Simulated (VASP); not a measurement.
OSZICAR of a VASP run on AlCo$_{3}$N (cubic-perovskite structure compressed by 2% along a and c, which makes the space group P4/mmm; static run):

**OSZICAR**
```
       N       E                     dE             d eps       ncg     rms          rms(c)
DAV:   1     0.264685225822E+03    0.26469E+03   -0.16914E+04  6624   0.214E+03
DAV:   2    -0.129419231316E+02   -0.27763E+03   -0.26806E+03  6606   0.409E+02
DAV:   3    -0.418056664033E+02   -0.28864E+02   -0.27675E+02  8774   0.151E+02
DAV:   4    -0.430528269905E+02   -0.12472E+01   -0.12287E+01  8140   0.325E+01
DAV:   5    -0.430891690596E+02   -0.36342E-01   -0.36309E-01  8318   0.516E+00    0.309E+01
DAV:   6    -0.420321335611E+02    0.10570E+01   -0.91487E+01  8838   0.136E+02    0.181E+01
DAV:   7    -0.376366500626E+02    0.43955E+01   -0.28829E+01  8082   0.868E+01    0.888E+00
DAV:   8    -0.380949571213E+02   -0.45831E+00   -0.34444E+00  9948   0.311E+01    0.106E+01
DAV:   9    -0.376252984715E+02    0.46966E+00   -0.24948E+00 10158   0.305E+01    0.395E+00
DAV:  10    -0.375613073902E+02    0.63991E-01   -0.20577E-01 10840   0.863E+00    0.106E+00
DAV:  11    -0.375678415244E+02   -0.65341E-02   -0.25775E-02  8540   0.185E+00    0.629E-01
DAV:  12    -0.375713050067E+02   -0.34635E-02   -0.10127E-02  9092   0.137E+00    0.276E-01
DAV:  13    -0.375710737353E+02    0.23127E-03   -0.10376E-03  9248   0.419E-01    0.141E-01
DAV:  14    -0.375711994857E+02   -0.12575E-03   -0.54992E-04  8916   0.346E-01    0.737E-02
DAV:  15    -0.375712191169E+02   -0.19631E-04   -0.88077E-05  8786   0.156E-01    0.271E-02
DAV:  16    -0.375712194152E+02   -0.29830E-06   -0.10778E-05  8758   0.584E-02    0.150E-02
DAV:  17    -0.375712202356E+02   -0.82042E-06   -0.20174E-06  8660   0.236E-02    0.322E-03
DAV:  18    -0.375712200764E+02    0.15921E-06   -0.11192E-07  4086   0.641E-03    0.150E-03
DAV:  19    -0.375712200257E+02    0.50750E-07   -0.49059E-08  3570   0.327E-03
   1 F= -.37571220E+02 E0= -.37571430E+02  d E =0.629044E-03  mag=     2.1386
```

**Question.** Which electronic solver shows in the log?

**Answer.** It is blocked Davidson (ALGO = Normal, or the opening steps of other solvers). The INCAR had ALGO = Normal.

**Question.** How was spin treated?

**Answer.** Collinear spin (ISPIN = 2): the summary line carries one mag value, 2.14 μB in the cell.

**Question.** Can the final energy be trusted as converged?

**Answer.** The calculation finished and met its thresholds. It stopped with EDIFF = 1E-7, NELM = 100 (PBEsol GGA, plane waves, VASP's PBE PAW potentials (set 64)). The moments were started parallel, and other spin orders were not tried in this run.

The structure was generated: AlCo3N was put into the cubic-perovskite type (Pm-3m), which need not be its known phase. The cell was strained on purpose and held fixed, so the energy is not that of a relaxed structure.
